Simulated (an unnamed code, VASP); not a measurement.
# Li4P4H46C27O27F24 in two plane-wave programs

One calculation is typed for both programs; each brings its own data sets. How far apart do they land? The cell is taken from a series of runs on this material, whose earlier steps may have relaxed, scaled, displaced or heated it; both programs get it as it stands.

Program: the unnamed code. Level of theory: plane waves, with VASP 6.6.1 beside it; PBE with D3(BJ). Results are calculated unless marked as measured.

### 1. The structure

The cell holds 132 atoms: 27 C, 27 O, 46 H, 4 P, 24 F and 4 Li. Cell: a = 11.714 Å, b = 11.714 Å, c = 11.714 Å, α = 90.0°, β = 90.0°, γ = 90.0°.

### 2. VASP: single point, PBE with D3(BJ)

With cell and atoms fixed, the geometry can't cause a difference; cores, projectors, grids and the points listed under the comparison can.

Lines of VASP's logs that name or quote its potential files are left out.

Input file INCAR:

```
SYSTEM = Li4P4H46C27O27F24
PREC = Accurate
ENCUT = 750
EDIFF = 1E-06
NELM = 120
ISMEAR = 0
SIGMA = 0.01
LREAL = Auto
ALGO = Normal
GGA = PE
IVDW = 12
NBANDS = 350
LORBIT = 11
LWAVE = .FALSE.
LCHARG = .FALSE.
ISIF = 2
LASPH = .TRUE.
GGA_COMPAT = .FALSE.
EFERMI = MIDGAP
```

Input file POSCAR:

```
Li4P4H46C27O27F24
1.0
   11.7137400000      0.0000000000      0.0000000000
    0.0000000000     11.7137400000      0.0000000000
    0.0000000000      0.0000000000     11.7137400000
C O H P F Li
27 27 46 4 24 4
Direct
    0.7876000000      0.4866100000      0.8629300000
    0.6245100000      0.5800800000      0.9294800000
    0.4643200000      0.6717100000      0.0000900000
    0.2947200000      0.9747900000      0.0540800000
    0.1598700000      0.8258200000      0.0587700000
    0.0361800000      0.6661000000      0.0848800000
    0.6798600000      0.3859200000      0.2673700000
    0.6441300000      0.1862400000      0.2857400000
    0.6065600000      0.9979200000      0.3217000000
    0.2119400000      0.1731800000      0.4335800000
    0.3349700000      0.3106600000      0.5114600000
    0.4710900000      0.4508000000      0.5735100000
    0.9213100000      0.2355200000      0.0664200000
    0.8227900000      0.0782200000      0.0252500000
    0.7087200000      0.9199300000      0.0029200000
    0.1775900000      0.6168700000      0.6630500000
    0.1983600000      0.7966400000      0.6517300000
    0.2904900000      0.7553100000      0.7251400000
    0.3480000000      0.0509300000      0.7395300000
    0.5163600000      0.1300900000      0.7632400000
    0.5283000000      0.0331900000      0.6888400000
    0.2524300000      0.3544500000      0.9189400000
    0.2725900000      0.4050800000      0.1008200000
    0.3610500000      0.3194500000      0.0668800000
    0.8590500000      0.8211100000      0.7081100000
    0.7951800000      0.6899900000      0.5982500000
    0.6978500000      0.7477400000      0.6524500000
    0.7295700000      0.5961800000      0.8913500000
    0.5756400000      0.4909900000      0.9406100000
    0.5767700000      0.6836300000      0.9544500000
[... 96 atom lines left out ...]
    0.4489300000      0.5704300000      0.3342300000
    0.4813100000      0.7601900000      0.2963800000
    0.9995500000      0.9524700000      0.8861300000
    0.8634000000      0.1736300000      0.4249700000
    0.1282600000      0.7034100000      0.4230600000
    0.1315000000      0.3552300000      0.6680900000
```

Input file KPOINTS:

```
Automatic mesh
0
Gamma
1 1 1
0 0 0
```

Potentials, in the order of the species: C, O, H, P, F and Li_sv (PBE family, release 64).

Run with:

```bash
$ export OMP_NUM_THREADS=3
$ mpirun -np 1 vasp_gam
```

Numbers of over 12 decimals in the logs are rounded to 6 here.

The log of the run:

```text
[banner, memory and clock lines left out]
running    1 mpi-ranks, on    1 nodes
[...]
Offloading initialized ...    1 GPUs detected
[...]
LDA part: xc-table for (Slater+PW92), standard interpolation
 POSCAR, INCAR and KPOINTS ok, starting setup
[...]
entering main loop
       N       E                     dE             d eps       ncg     rms          rms(c)
DAV:   1     0.580997822481E+04    0.58100E+04   -0.35342E+05   700   0.190E+03
DAV:   2    -0.196837824725E+03   -0.60068E+04   -0.57360E+04   860   0.410E+02
DAV:   3    -0.785794349766E+03   -0.58896E+03   -0.58433E+03   818   0.135E+02
DAV:   4    -0.807793582572E+03   -0.21999E+02   -0.21885E+02   888   0.227E+01
[...]
DAV:  18    -0.748943005841E+03    0.13637E-04   -0.99602E-06   888   0.146E-02    0.532E-03
DAV:  19    -0.748943001327E+03    0.45134E-05   -0.96917E-06   832   0.105E-02    0.337E-03
DAV:  20    -0.748943000644E+03    0.68359E-06   -0.38694E-06   800   0.509E-03
   1 F= -.75565178E+03 E0= -.75565178E+03  d E =0.000000E+00
```

Hardware: 1 × NVIDIA H100 80GB HBM3 (shared with other runs) with 1 MPI rank × 3 threads of AMD EPYC 7R13 (Zen 3), shared host.

Parts of OUTCAR (step 2):

```text
  FREE ENERGIE OF THE ION-ELECTRON SYSTEM (eV)
  ---------------------------------------------------
  free  energy   TOTEN  =      -755.6517821868 eV

  energy  without entropy=     -755.6517821868  energy(sigma->0) =     -755.65178219
```

The run ends at a pressure of 1.59 GPa, with forces up to 5.8 eV/Å.

### 3. The unnamed code: single point, PBE with D3(BJ)

The unnamed code runs on its default PAW (the set named soft_2) files.

The same cell, functional and mesh now go to the unnamed code, which takes its cutoff from its data sets.

Input file input.yaml:

```yaml
crystal:
  lattice:
    - [11.71374, 0.0, 0.0]
    - [0.0, 11.71374, 0.0]
    - [0.0, 0.0, 11.71374]
  atoms:
    - { symbol: C, position: [0.7876, 0.48661, 0.86293] }
    - { symbol: O, position: [0.72957, 0.59618, 0.89135] }
    - { symbol: C, position: [0.62451, 0.58008, 0.92948] }
    - { symbol: O, position: [0.57564, 0.49099, 0.94061] }
    - { symbol: O, position: [0.57677, 0.68363, 0.95445] }
    - { symbol: C, position: [0.46432, 0.67171, 9.0e-05] }
    - { symbol: H, position: [0.77918, 0.46401, 0.77039] }
    - { symbol: H, position: [0.76343, 0.4159, 0.92354] }
    - { symbol: H, position: [0.87773, 0.50636, 0.87412] }
    - { symbol: H, position: [0.45752, 0.64885, 0.09258] }
    - { symbol: H, position: [0.40848, 0.74738, 0.98297] }
    - { symbol: H, position: [0.41418, 0.60229, 0.95152] }
    - { symbol: C, position: [0.29472, 0.97479, 0.05408] }
    - { symbol: O, position: [0.25179, 0.87779, 0.11342] }
    - { symbol: C, position: [0.15987, 0.82582, 0.05877] }
    - { symbol: O, position: [0.10622, 0.86483, 0.97832] }
    - { symbol: O, position: [0.13867, 0.72565, 0.11159] }
    - { symbol: C, position: [0.03618, 0.6661, 0.08488] }
    - { symbol: H, position: [0.34903, 0.01689, 0.11677] }
    - { symbol: H, position: [0.22677, 0.02999, 0.02369] }
    - { symbol: H, position: [0.34017, 0.95308, 0.97358] }
    - { symbol: H, position: [0.05661, 0.57981, 0.05549] }
    - { symbol: H, position: [0.98287, 0.67586, 0.16214] }
    - { symbol: H, position: [0.98824, 0.70147, 0.0113] }
    - { symbol: C, position: [0.67986, 0.38592, 0.26737] }
    - { symbol: O, position: [0.7189, 0.2773, 0.31134] }
    - { symbol: C, position: [0.64413, 0.18624, 0.28574] }
    - { symbol: O, position: [0.56208, 0.19367, 0.22483] }
    - { symbol: O, position: [0.67451, 0.09759, 0.35588] }
    - { symbol: C, position: [0.60656, 0.99792, 0.3217] }
[... 96 atom lines left out ...]
    - { symbol: F, position: [0.44893, 0.57043, 0.33423] }
    - { symbol: F, position: [0.48131, 0.76019, 0.29638] }
    - { symbol: Li, position: [0.99955, 0.95247, 0.88613] }
    - { symbol: Li, position: [0.8634, 0.17363, 0.42497] }
    - { symbol: Li, position: [0.12826, 0.70341, 0.42306] }
    - { symbol: Li, position: [0.1315, 0.35523, 0.66809] }
kpoints:
  mp_grid: { grid: [1, 1, 1] }
hamiltonian:
  xc: pbe
  dispersion: d3bj
scf:
  occupations: { method: fixed }
output:
  forces: true
  stress: true
  populations: true
  dos:
    method: { smearing: { sigma: 0.15 } }
    de: 0.1
    projected: { site_lists: { C: [C], F: [F], H: [H], Li: [Li], O: [O] } }
  eigenvalues: true
  write_density: true
  write_potential: true
  volumetric_format: npy
  elf: true
```

Run with:

```bash
$ dft run input.yaml --threads 8 --pin off --max-ram 15872MiB --backend cpu --events-out ev --progress --plain --runs-dir out
```

The log of the run:

```text
Engine: dft, x86_64-unknown-linux-gnu
Pseudopotentials: kind: paw
Pseudopotential: C, paw, valence charge 4, recommended cutoff 420 eV (normal), C.paw
Pseudopotential: O, paw, valence charge 6, recommended cutoff 420 eV (normal), O.paw
Pseudopotential: H, paw, valence charge 1, recommended cutoff 420 eV (normal), H.paw
Pseudopotential: P, paw, valence charge 5, recommended cutoff 420 eV (normal), P.paw
Pseudopotential: F, paw, valence charge 7, recommended cutoff 420 eV (normal), F.paw
Pseudopotential: Li, paw, valence charge 3, recommended cutoff 420 eV (normal), Li.paw
Functional definition: PBE
  parameter kappa = 0.804
  parameter beta = 0.066725
  exchange = pbe_x(kappa = kappa, mu = beta*pi^2/3)
  correlation = pbe_c(beta = beta)
Crystal: 132 atoms, lattice volume = 1607.262 Å³
Basis set: ecut = 420 eV, 31439 PW (Γ), exchange–correlation on 160×160×160 points (8 copies of the dense FFT grid, shifted against one another)
Bands: 390, of which v1, the nominal top of the filled ones, is band 258 counted from 1 (257 counted from 0)
Symmetry: 1 space group operations
Space group: P1 (ITA 1), of the structure as read, at distance tolerance 1.2e-4 Å
k-points: 1
Non-local potential: C, projectors of the file, l = 0: 2, l = 1: 2, l = 2: 1
Non-local potential: O, projectors of the file, l = 0: 2, l = 1: 2, l = 2: 1
Non-local potential: H, projectors of the file, l = 0: 2, l = 1: 1
Non-local potential: P, projectors of the file, l = 0: 2, l = 1: 2, l = 2: 2
Non-local potential: F, projectors of the file, l = 0: 2, l = 1: 2, l = 2: 1
Non-local potential: Li, projectors of the file, l = 0: 3, l = 1: 2, l = 2: 1
PAW form: soft (Blöchl's): semilocal exchange-correlation on the pseudo side does not see the compensation charge
PAW one-centre angular grid: C, 110 points (default); XC on 64 Gauss nodes
PAW one-centre angular grid: O, 110 points (default); XC on 64 Gauss nodes
PAW one-centre angular grid: H, 110 points (default); XC on 64 Gauss nodes
PAW one-centre angular grid: P, 110 points (default); XC on 64 Gauss nodes
PAW one-centre angular grid: F, 110 points (default); XC on 64 Gauss nodes
PAW one-centre angular grid: Li, 110 points (default); XC on 64 Gauss nodes
Initial density: superposition of atomic densities (neutral atoms: chi_scale 0, normalization atom), corrected by the library's trained network
Initial wavefunctions: pseudopotential atomic-orbital guess
Functional: x = pbe(κ = 0.804, μ = 0.219515), c = pbe(β = 0.066725)
SCF iter   1: F=—  HF=-46079.910007 eV  |F-HF|=—  |Δ(HF+E_count)|=         —  Δρ=4.84e-3  dr2=4.48e-1  ethr=1.77e-3  ⟨swp⟩=4.0  Hψ=1525  notcnv=0  defer=130
preconditioner: auto → Resta (q_TF=auto, 2.258 Å⁻¹)  ε∞=2.4  [insulator: Δε(μ)=5.263 eV  Ē_g=17.687 eV  n_scr=304 (ndim 8)  ℏωp=20.9 eV  f_vac=0.313  ε∞_Penn≈2.4]
SCF iter   2: F=—  HF=-46079.816293 eV  |F-HF|=—  |Δ(HF+E_count)|=   9.37e-2  Δρ=2.45e-3  dr2=1.02e-1  ethr=8.69e-5  ⟨swp⟩=3.0  Hψ=663  notcnv=0  defer=130
SCF iter   3: F=—  HF=-46079.805244 eV  |F-HF|=—  |Δ(HF+E_count)|=   1.10e-2  Δρ=1.42e-3  dr2=3.78e-2  ethr=1.98e-5  ⟨swp⟩=3.0  Hψ=514  notcnv=0  defer=130
SCF iter   4: F=—  HF=-46079.797646 eV  |F-HF|=—  |Δ(HF+E_count)|=   7.60e-3  Δρ=4.96e-4  dr2=5.08e-3  ethr=7.33e-6  ⟨swp⟩=3.0  Hψ=538  notcnv=0  defer=130
SCF iter   5: F=—  HF=-46079.796624 eV  |F-HF|=—  |Δ(HF+E_count)|=   1.02e-3  Δρ=2.25e-4  dr2=8.36e-4  ethr=9.85e-7  ⟨swp⟩=2.0  Hψ=691  notcnv=0  defer=130
SCF iter   6: F=—  HF=-46079.796488 eV  |F-HF|=—  |Δ(HF+E_count)|=   1.35e-4  Δρ=9.26e-5  dr2=1.24e-4  ethr=1.62e-7  ⟨swp⟩=2.0  Hψ=512  notcnv=0  defer=130
SCF iter   7: F=—  HF=-46079.796474 eV  |F-HF|=—  |Δ(HF+E_count)|=   1.45e-5  Δρ=3.16e-5  dr2=1.34e-5  ethr=2.41e-8  ⟨swp⟩=3.0  Hψ=532  notcnv=0  defer=130
SCF iter   8: F=—  HF=-46079.796767 eV  |F-HF|=—  |Δ(HF+E_count)|=   2.93e-4  Δρ=1.46e-5  dr2=3.03e-6  ethr=2.60e-9  ⟨swp⟩=3.0  Hψ=533  notcnv=0  defer=130
SCF iter   9: F=—  HF=-46079.796767 eV  |F-HF|=—  |Δ(HF+E_count)|=   3.88e-8  Δρ=4.59e-6  dr2=3.18e-7  ethr=5.87e-10  ⟨swp⟩=2.0  Hψ=512  notcnv=0  defer=130
SCF iter  10: F=-46079.796767 eV  HF=-46079.796767 eV  |F-HF|=3.95e-8  |Δ(HF+E_count)|=   4.98e-8  Δρ=2.39e-6  dr2=8.19e-8  ethr=1.94e-11  ⟨swp⟩=27.0  Hψ=4336  notcnv=0
SCF 1 converged in 10 iterations: F = -46079.796767 eV  dr2 = 8.19e-8
  greatest PAW one-centre occupation: 1.000 electrons in one spin orbital (limit 2), on the Li atom at site 128 (counted from 0), in its partial waves of l = 0
[...]
atom 102  F      0.26085325    -0.24070890     0.59887005
  atom 103  F     -0.65097241    -1.97622460    -0.25498077
  atom 104  F      0.27492357     1.10662606    -0.23295718
  atom 105  F      0.03240438    -0.01490007     0.29085097
  atom 106  F      0.35616830     1.98484949     0.65386632
  atom 107  F     -0.02239017     1.36832600    -0.10542150
  atom 108  P      0.96809202    -1.33308751     0.21736274
  atom 109  F     -1.14236636    -0.41618573    -0.34146462
  atom 110  F     -0.22991996     0.26512292    -0.22212589
  atom 111  F      0.47918034     1.94840834     0.98503973
  atom 112  F     -2.34384685     0.72303684    -0.35696961
  atom 113  F      1.78586895    -2.32770670    -1.60566852
  atom 114  F      0.81006748     0.68427796     1.66144769
  atom 115  P     -0.72680970    -0.29700105    -0.20009574
  atom 116  F     -0.79804902     0.87770597    -0.81206110
  atom 117  F      0.89160950     0.87112311     1.62902315
  atom 118  F      1.17556619    -0.16562588    -0.79525232
  atom 119  F      1.32689361     0.09382560     0.65577099
  atom 120  F     -1.76146918    -2.07921651    -0.22733028
  atom 121  F     -0.15815815     0.72338091    -0.15822844
  atom 122  P      1.05893640    -2.03251883    -1.79835441
  atom 123  F     -0.08378021    -0.81457806     0.56603639
  atom 124  F     -1.18687544     0.52789853     0.63220114
  atom 125  F     -0.06502430     0.71765968     1.61470073
  atom 126  F     -0.16102511     0.18548235    -1.68503765
  atom 127  F     -0.12473081     0.82955528     0.99351688
  atom 128  F      0.73380302     0.57024586    -0.07940842
  atom 129  Li     0.16349245     0.09146604     0.07677702
  atom 130  Li    -0.05977589     0.49411537     0.08988134
  atom 131  Li    -0.15045881    -0.06344921    -0.46758188
  atom 132  Li     0.14625331     0.22591005     0.11337178
  max |Σ_I F_I| component: 2.11e-4 eV/Å
--- Stress (GPa, compression-positive) ---
        1.268826       0.551021      -0.412224
        0.551022       2.230504       0.255251
       -0.412224       0.255251       0.440741
  P = ⅓ Tr σ = 1.3134 GPa (13.134 kbar)
--- Band table (eV) ---
  k-point 0: bands = [... 254 lower, -1.5416, -1.5097, -1.4914, -1.4627, 3.7817, 3.8971, 4.1486, 4.2754, ... 128 higher]
--- Löwdin populations: 132 sites ---
  site symbol       q [e]
     0      C      4.2261
     1      O      6.2765
     2      C      3.2891
     3      O      6.4248
     4      O      6.2863
     5      C      4.2200
     6      H      0.7949
     7      H      0.7861
     8      H      0.7753
     9      H      0.7880
    10      H      0.8135
    11      H      0.8192
    12      C      4.2231
    13      O      6.2453
    14      C      3.2862
    15      O      6.4766
    16      O      6.2276
    17      C      4.2273
    18      H      0.7718
    19      H      0.7972
    20      H      0.8285
    21      H      0.7815
    22      H      0.7775
    23      H      0.8104
[...]
124      F      7.4931
   125      F      7.4583
   126      F      7.4898
   127      F      7.4703
   128     Li      2.2157
   129     Li      2.2182
   130     Li      2.2079
   131     Li      2.2331
  spilling = 0.012222 (of n_electrons = 516.000000)
```

The job ended after 8.3 s (8 threads of Intel Xeon 6975P-C (Granite Rapids), shared host; peak memory 2.2 GiB).

### 4. Comparison

Known differences besides the potentials themselves: fixed occupations in the unnamed code, narrow Gaussian smearing in VASP; the cutoff is 420 eV in the unnamed code and 750 eV in VASP (PREC = Accurate, projectors in real space). Total energies have different zeros and are not compared.

Compared:

| quantity | unnamed code | VASP | difference |
| --- | --- | --- | --- |
| pressure (GPa) | 1.31 | 1.59 | -0.28 |
| gap on the k mesh (eV) | 5.244 | 5.226 | +0.019 |

Forces on 10 of the 132 atoms, those with the largest forces and the largest differences (eV/Å; atoms numbered as in POSCAR):

| atom | unnamed code x, y, z | VASP x, y, z |
| --- | --- | --- |
| C13 | 4.605, 2.715, 1.615 | 4.754, 2.836, 1.637 |
| C17 | -0.408, 4.439, 1.059 | -0.385, 4.600, 1.112 |
| C18 | 3.291, 0.895, 1.016 | 3.368, 1.043, 1.018 |
| C26 | -1.441, -2.941, -3.203 | -1.557, -3.031, -3.316 |
| O29 | -0.401, -1.395, 0.073 | -0.653, -1.846, 0.132 |
| O35 | -0.016, -0.497, -0.422 | -0.435, -0.467, -0.728 |
| O38 | -1.024, -0.182, 1.061 | -1.300, -0.133, 1.460 |
| O40 | -3.246, -2.907, -0.276 | -3.363, -2.866, -0.257 |
| O42 | 2.268, 2.813, 0.725 | 2.192, 2.879, 0.738 |
| O54 | 3.084, 1.887, 0.993 | 3.006, 2.032, 1.018 |

The forces differ by 91 meV/Å r.m.s., which is 8.2 % of the r.m.s. force of 1.114 eV/Å (both taken over all components). A gap on the mesh is an upper bound, since the band edges may lie between its points.

### 5. What came out

```
r.m.s. force difference (single point, PBE with D3(BJ)) : 8.2 % of the r.m.s. force
```

In words: The r.m.s. force difference is 8.2 % of the r.m.s. force (single point, PBE with D3(BJ)), beyond the 3 % picked in this series as the mark of a large difference. What causes the difference of the single point, PBE with D3(BJ) pair stays open here. How closely two codes agree says nothing of how well the functional describes the real material.

[Lines on the potential files, build, host, timing and source positions are cut from VASP's logs without a mark.]

[Logs are printed without paths, hosts, clocks, repeated set-up lines and the standing remarks that a program may print on its own settings, such as how far it seeks lower states.]

[Hosts, paths, dates, database ids (printed as entryN), source tags and the programs' standing remarks are cut or masked in the printed files.]

[VASP runs that did not converge can be left out without a line of their own.]
